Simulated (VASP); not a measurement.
Given:

```yaml
crystal:
  lattice:
    - [2.81549, 0.00000, 0.00000]
    - [0.00000, 2.92647, 0.00000]
    - [0.00000, 0.00000, 2.83079]
  atoms:
    - { symbol: Cr, position: [0.00000, 0.00000, 0.00000], spin: 1.5 }
    - { symbol: Cr, position: [0.50954, 0.50000, 0.50000], spin: -1.5 }
```

All values below come from PBE GGA, VASP's PBE PAW potentials (set 64) (plane waves; VASP). Run with 400 eV cut-off, 12×11×12 Γ-centred mesh, first-order Methfessel-Paxton smearing of 0.10 eV, potentials Cr_pv.

Task: Which forces act on the atoms, in eV/Å?

Result: 
| atom | Fx | Fy | Fz |
|---|---|---|---|
| Cr1 | 0.159 | 0.000 | 0.000 |
| Cr2 | -0.159 | 0.000 | 0.000 |

Task: Give the stress tensor in GPa (positive for a compressed cell).

Result: 
```
 5.83   0.00   0.00
 0.00  -8.57   0.00
 0.00   0.00   3.57
```
The pressure is its mean diagonal, 0.28 GPa.

The compound is Cr in the bcc, AFM order structure. The cell was not relaxed at this level.
